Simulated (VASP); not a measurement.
Calculation: AM05 GGA, VASP's PBE PAW potentials (set 64) (plane waves; VASP).

VASP input:

**POSCAR**
```
Sn
1
   -2.9116054917     2.9116054917     1.5803671467
    2.9116054917    -2.9116054917     1.5803671467
    2.9116054917     2.9116054917    -1.5803671467
Sn
2
Direct
  0.2500000000   0.7500000000   0.5000000000
  0.0000000000   0.0000000000   0.0000000000
```

**KPOINTS**
```
k-points along high-symmetry lines
11
Line-mode
Reciprocal
  0.000000   0.000000   0.000000 ! GAMMA
 -0.000000   0.000000   0.500000 ! X

 -0.000000   0.000000   0.500000 ! X
 -0.500000   0.500000   0.500000 ! M

 -0.500000   0.500000   0.500000 ! M
  0.000000   0.000000   0.000000 ! GAMMA

  0.000000   0.000000   0.000000 ! GAMMA
  0.324380   0.324380  -0.324380 ! Z

 -0.324380   0.675620   0.324380 ! Z_0
 -0.500000   0.500000   0.500000 ! M

 -0.000000   0.000000   0.500000 ! X
  0.250000   0.250000   0.250000 ! P

  0.250000   0.250000   0.250000 ! P
  0.000000   0.500000  -0.000000 ! N

  0.000000   0.500000  -0.000000 ! N
  0.000000   0.000000   0.000000 ! GAMMA
```

### INCAR
```
ALGO = Normal
EDIFF = 1E-7
ENCUT = 520
GGA = AM
ICHARG = 11
ISMEAR = 0
LASPH = T
LCHARG = F
LMAXMIX = 4
LORBIT = 11
LREAL = F
LWAVE = F
NELM = 100
PREC = Accurate
SIGMA = 0.05
SYSTEM = Sn
```

POTCAR, in this order: Sn_d (PBE.64 set). Program: vasp_std. Read from the step before: CHGCAR.

Output of the run:

File OUTCAR:
```
 ion  position               nearest neighbor table
   1  0.250  0.750  0.500-   2 3.02   2 3.02   2 3.02   2 3.02   2 3.75   2 3.75   2 3.75   2 3.75
  LATTYP: Found a body centered tetragonal cell.
 ALAT       =     5.8232109834
 C/A-ratio  =     0.5427820325
 Subroutine PRICEL returns:
 Original cell was already a primitive cell.
 Subroutine GETGRP returns: Found 16 space group operations
The static configuration has the point symmetry D_2d.
 The point group associated with its full space group is D_4h.
The dynamic configuration has the point symmetry D_2d.
 Subroutine INISYM returns: Found 16 space group operations
   k-points           NKPTS =     88   k-points in BZ     NKDIM =     88   number of bands    NBANDS=     18
   number of dos      NEDOS =    301   number of ions     NIONS =      2
   total plane-waves  NPLWV =  46656
   dimension x,y,z NGX =    36 NGY =   36 NGZ =   36
   dimension x,y,z NGXF=    72 NGYF=   72 NGZF=   72
   ions per type =               2
   PREC   = accura    normal or accurate (medium, high low for compatibility)
   ISTART =      0    job   : 0-new  1-cont  2-samecut
   ICHARG =     11    charge: 1-file 2-atom 10-const
   ISPIN  =      1    spin polarized calculation?
   LNONCOLLINEAR =      F non collinear calculations
   LSORBIT =      F    spin-orbit coupling
   INIWAV =      1    electr: 0-lowe 1-rand  2-diag
   ENCUT  =  520.0 eV  38.22 Ry    6.18 a.u.   8.20  8.20  8.20*2*pi/ulx,y,z
   NELM   =    100;   NELMIN=  2; NELMDL= -5     # of ELM steps
   EDIFF  = 0.1E-06   stopping-criterion for ELM
   LREAL  =      F    real-space projection
   NLSPLINE    = F    spline interpolate recip. space projectors
   LMAXMIX     =    4 max onsite mixed and CHGCAR
   VOSKOWN=      0    Vosko Wilk Nusair interpolation
   EDIFFG = 0.1E-05   stopping-criterion for IOM
   NSW    =      0    number of steps for IOM
   NBLOCK =      1;   KBLOCK =      1    inner block; outer block
   IBRION =     -1    ionic relax: 0-MD 1-quasi-New 2-CG
   NFREE  =      0    steps in history (QN), initial steepest desc. (CG)
   ISIF   =      2    stress and relaxation
   ISYM   =      2    0-nonsym 1-usesym 2-fastsym
   TEIN   =    0.0    initial temperature
...
```

### OSZICAR
```
       N       E                     dE             d eps       ncg     rms          rms(c)
DAV:   1     0.198698983683E+03    0.19870E+03   -0.15176E+04  3172   0.245E+03
DAV:   2     0.767597472291E+01   -0.19102E+03   -0.18911E+03  3168   0.449E+02
DAV:   3    -0.945461417656E+01   -0.17131E+02   -0.16967E+02  3736   0.138E+02
DAV:   4    -0.993804013756E+01   -0.48343E+00   -0.48164E+00  3624   0.251E+01
DAV:   5    -0.995653665099E+01   -0.18497E-01   -0.18496E-01  4404   0.448E+00
DAV:   6    -0.995698910485E+01   -0.45245E-03   -0.45245E-03  3756   0.564E-01
DAV:   7    -0.995701633507E+01   -0.27230E-04   -0.27230E-04  4446   0.116E-01
DAV:   8    -0.995701737605E+01   -0.10410E-05   -0.10412E-05  3832   0.165E-02
DAV:   9    -0.995701740257E+01   -0.26514E-07   -0.27088E-07  2560   0.257E-03
   1 F= -.99570174E+01 E0= -.99568024E+01  d E =-.430008E-03
```

**OUTCAR**
```
 val. band max:        8.1184327742   @ k =   0.0000   0.0000   0.4500

 cond. band min:       8.1940087135   @ k =   0.1622   0.1622  -0.1622



 k-point     1 :       0.0000    0.0000    0.0000
  band No.  band energies     occupation
      1     -13.5934      2.00000
      2     -13.5113      2.00000
      3     -13.4655      2.00000
      4     -13.4554      2.00000
      5     -13.2947      2.00000
      6     -13.2947      2.00000
      7     -13.2838      2.00000
      8     -13.2838      2.00000
      9     -13.1940      2.00000
     10     -13.0794      2.00000
     11      -3.2281      2.00000
     12       4.3718      2.00000
     13       5.9927      2.00000
     14       5.9927      2.00000
     15      10.8970      0.00000
     16      14.2817      0.00000
     17      14.2817      0.00000
     18      15.0453      0.00000

 k-point     2 :       0.0000    0.0000    0.0500
  band No.  band energies     occupation
      1     -13.5913      2.00000
      2     -13.5117      2.00000
      3     -13.4637      2.00000
      4     -13.4567      2.00000
      5     -13.2957      2.00000
      6     -13.2935      2.00000
      7     -13.2832      2.00000
      8     -13.2830      2.00000
      9     -13.1953      2.00000
     10     -13.0817      2.00000
     11      -3.2054      2.00000
     12       4.1359      2.00000
     13       6.0199      2.00000
     14       6.1825      2.00000
     15      11.0051      0.00000
     16      14.0249      0.00000
     17      14.1393      0.00000
     18      15.0750      0.00000

 k-point     3 :       0.0000    0.0000    0.1000
  band No.  band energies     occupation
      1     -13.5848      2.00000
      2     -13.5128      2.00000
      3     -13.4608      2.00000
      4     -13.4581      2.00000
      5     -13.2987      2.00000
      6     -13.2901      2.00000
      7     -13.2816      2.00000
      8     -13.2806      2.00000
      9     -13.1992      2.00000
     10     -13.0883      2.00000
...
```

The density is held fixed in this step, so its total energy and stress have no physical meaning. Unless said otherwise, spin-orbit coupling is left out, though it shifts the bands of the heavy elements here.

The compound is Sn in the beta structure. It was relaxed first. It is a metal: bands cross the Fermi level, so the "val. band max" and "cond. band min" in OUTCAR are only the nearest filled and empty levels among the sampled k-points, not the edges of a gap.
